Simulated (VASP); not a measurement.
Consider the following.

```
Li3Sb
1.0
    4.67232     0.00000     0.00000
   -2.33616     4.04635     0.00000
    0.00000     0.00000     8.30316
Li Sb
6 2
Direct
  0.33333   0.66667   0.91263
  0.66667   0.33333   0.08737
  0.66667   0.33333   0.41263
  0.33333   0.66667   0.58737
  0.00000   0.00000   0.25000
  0.00000   0.00000   0.75000
  0.66667   0.33333   0.75000
  0.33333   0.66667   0.25000
```

All values below come from PBEsol GGA, VASP's PBE PAW potentials (set 64) (plane waves; VASP 6.6.1). Numerical set-up: 400 eV cut-off, 4×4×2 Γ-centred mesh, Fermi-Dirac smearing of 0.020 eV, potentials Li_sv Sb.

At this cut-off the stress carries a Pulay error, which pulls relaxed volumes low.

Question: Give the stress tensor in GPa (positive for a compressed cell).

Answer: 
```
-2.38   0.00   0.00
 0.00  -2.38   0.00
 0.00   0.00  -2.32
```
The pressure is its mean diagonal, -2.36 GPa.

The structure comes from a computed database's Li3Sb entry (P6_3/mmc); how it stands against other phases isn't given here. The cell was not relaxed at this level.
